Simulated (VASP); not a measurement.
Method: PBEsol GGA, VASP's PBE PAW potentials (set 64) (plane waves; VASP).

A VASP calculation is set up with these files.

**KPOINTS**
```
Automatic mesh
0
Gamma
9 9 9
0 0 0
```

INCAR:
```
ALGO = Normal
EDIFF = 1E-7
ENCUT = 400
GGA = PS
ISIF = 2
ISMEAR = -5
LASPH = T
LCHARG = T
LMAXMIX = 4
LORBIT = 11
LREAL = F
LWAVE = F
NEDOS = 601
NELM = 100
PREC = Accurate
SYSTEM = MgSe
```

POSCAR:
```
MgSe
5.4476450
  0.0000000000   0.4999999913   0.4999999913
  0.4999999913   0.0000000000   0.4999999913
  0.4999999913   0.4999999913   0.0000000000
Mg Se
1 1
direct
  0.0000000000   0.0000000000   0.0000000000
  0.5000000000   0.5000000000   0.5000000000
```

POTCAR, in this order: Mg Se (PBE.64 set). Program: vasp_std.

Output

### OUTCAR
```
 ion  position               nearest neighbor table
   1  0.000  0.000  0.000-   2 2.72   2 2.72   2 2.72   2 2.72   2 2.72   2 2.72
   2  0.500  0.500  0.500-   1 2.72   1 2.72   1 2.72   1 2.72   1 2.72   1 2.72
  LATTYP: Found a face centered cubic cell.
 ALAT       =     5.4476449048
 Subroutine PRICEL returns:
 Original cell was already a primitive cell.
 Subroutine GETGRP returns: Found 48 space group operations
The static configuration has the point symmetry O_h .
The dynamic configuration has the point symmetry O_h .
 Subroutine INISYM returns: Found 48 space group operations
 Subroutine IBZKPT returns following result:
 Found     35 irreducible k-points:

 Following reciprocal coordinates:
            Coordinates               Weight
  0.000000  0.000000  0.000000      1.000000
  0.111111  0.000000  0.000000      8.000000
  0.222222  0.000000  0.000000      8.000000
  0.333333  0.000000  0.000000      8.000000
  0.444444  0.000000  0.000000      8.000000
  0.111111  0.111111  0.000000      6.000000
  0.222222  0.111111  0.000000     24.000000
  0.333333  0.111111  0.000000     24.000000
  0.444444  0.111111  0.000000     24.000000
 -0.444444  0.111111  0.000000     24.000000
 -0.333333  0.111111  0.000000     24.000000
 -0.222222  0.111111  0.000000     24.000000
 -0.111111  0.111111  0.000000     12.000000
  0.222222  0.222222  0.000000      6.000000
  0.333333  0.222222  0.000000     24.000000
  0.444444  0.222222  0.000000     24.000000
 -0.444444  0.222222  0.000000     24.000000
 -0.333333  0.222222  0.000000     24.000000
 -0.222222  0.222222  0.000000     12.000000
  0.333333  0.333333  0.000000      6.000000
  0.444444  0.333333  0.000000     24.000000
 -0.444444  0.333333  0.000000     24.000000
 -0.333333  0.333333  0.000000     12.000000
  0.444444  0.444444  0.000000      6.000000
 -0.444444  0.444444  0.000000     12.000000
  0.333333  0.222222  0.111111     24.000000
  0.444444  0.222222  0.111111     48.000000
 -0.444444  0.222222  0.111111     48.000000
  0.444444  0.333333  0.111111     24.000000
 -0.444444  0.333333  0.111111     48.000000
 -0.333333  0.333333  0.111111     48.000000
 -0.222222  0.333333  0.111111     24.000000
 -0.444444  0.444444  0.111111     24.000000
 -0.333333  0.444444  0.111111     24.000000
 -0.333333  0.444444  0.222222     24.000000
   k-points           NKPTS =     35   k-points in BZ     NKDIM =     35   number of bands    NBANDS=      8
   number of dos      NEDOS =    601   number of ions     NIONS =      2
   total plane-waves  NPLWV =  21952
   dimension x,y,z NGX =    28 NGY =   28 NGZ =   28
   dimension x,y,z NGXF=    56 NGYF=   56 NGZF=   56
   ions per type =               1   1
   PREC   = accura    normal or accurate (medium, high low for compatibility)
   ISTART =      0    job   : 0-new  1-cont  2-samecut
   ICHARG =      2    charge: 1-file 2-atom 10-const
   ISPIN  =      1    spin polarized calculation?
   LNONCOLLINEAR =      F non collinear calculations
   LSORBIT =      F    spin-orbit coupling
   INIWAV =      1    electr: 0-lowe 1-rand  2-diag
   ENCUT  =  400.0 eV  29.40 Ry    5.42 a.u.   6.28  6.28  6.28*2*pi/ulx,y,z
   NELM   =    100;   NELMIN=  2; NELMDL= -5     # of ELM steps
   EDIFF  = 0.1E-06   stopping-criterion for ELM
   LREAL  =      F    real-space projection
   NLSPLINE    = F    spline interpolate recip. space projectors
   LMAXMIX     =    4 max onsite mixed and CHGCAR
   VOSKOWN=      0    Vosko Wilk Nusair interpolation
   EDIFFG = 0.1E-05   stopping-criterion for IOM
   NSW    =      0    number of steps for IOM
   NBLOCK =      1;   KBLOCK =      1    inner block; outer block
   IBRION =     -1    ionic relax: 0-MD 1-quasi-New 2-CG
...
```

OSZICAR:
```
       N       E                     dE             d eps       ncg     rms          rms(c)
DAV:   1     0.190184355888E+02    0.19018E+02   -0.31270E+03   592   0.645E+02
DAV:   2    -0.767205865877E+01   -0.26690E+02   -0.26298E+02   776   0.938E+01
DAV:   3    -0.840323034898E+01   -0.73117E+00   -0.73117E+00   664   0.212E+01
DAV:   4    -0.840505623562E+01   -0.18259E-02   -0.18259E-02   888   0.123E+00
DAV:   5    -0.840505705215E+01   -0.81653E-06   -0.81653E-06   712   0.235E-02    0.293E+00
DAV:   6    -0.815390678231E+01    0.25115E+00   -0.51568E-01   600   0.332E+00    0.185E+00
DAV:   7    -0.810808726271E+01    0.45820E-01   -0.21074E-01   688   0.222E+00    0.883E-01
DAV:   8    -0.810579092937E+01    0.22963E-02   -0.71404E-03   632   0.578E-01    0.194E-01
DAV:   9    -0.810575676038E+01    0.34169E-04   -0.11600E-04   752   0.776E-02    0.118E-01
DAV:  10    -0.810575417879E+01    0.25816E-05   -0.99157E-05   664   0.503E-02    0.209E-02
DAV:  11    -0.810575260823E+01    0.15706E-05   -0.66923E-06   680   0.142E-02    0.619E-03
DAV:  12    -0.810575264814E+01   -0.39909E-07   -0.36124E-07   704   0.385E-03
   1 F= -.81057526E+01 E0= -.81057526E+01  d E =0.000000E+00
```

OUTCAR:
```
------------------------ aborting loop because EDIFF is reached ----------------------------------------
  FORCE on cell =-STRESS in cart. coord.  units (eV):
  Direction    XX          YY          ZZ          XY          YZ          ZX
  --------------------------------------------------------------------------------------
  Total       -0.0006852     -0.0006852     -0.0006852     -0.0000000      0.0000000     -0.0000000
  in kB       -0.0271612     -0.0271612     -0.0271612     -0.0000000      0.0000000     -0.0000000
  external PRESSURE =      -0.0271612 kB  Pullay stress =       0.0000000 kB
  volume of cell :       40.42
      direct lattice vectors                 reciprocal lattice vectors
     0.000000000  2.723822452  2.723822452    -0.183565562  0.183565562  0.183565562
     2.723822452  0.000000000  2.723822452     0.183565562 -0.183565562  0.183565562
     2.723822452  2.723822452  0.000000000     0.183565562  0.183565562 -0.183565562
 POSITION                                       TOTAL-FORCE (eV/Angst)
 -----------------------------------------------------------------------------------
      0.00000      0.00000      0.00000         0.000000      0.000000      0.000000
      2.72382      2.72382      2.72382        -0.000000     -0.000000     -0.000000
 -----------------------------------------------------------------------------------
    total drift:                                0.000000      0.000000      0.000000
  FREE ENERGIE OF THE ION-ELECTRON SYSTEM (eV)
  ---------------------------------------------------
  free  energy   TOTEN  =        -8.1057526481 eV

  energy  without entropy=       -8.1057526481  energy(sigma->0) =       -8.10575265

 total charge

# of ion       s       p       d       tot
------------------------------------------
    1        0.142   0.123   0.034   0.299
    2        1.436   2.494   0.012   3.942
--------------------------------------------------
tot          1.578   2.617   0.046   4.241
```
(Selected blocks of OUTCAR.)

The compound is MgSe in the rock salt structure. It was relaxed first.
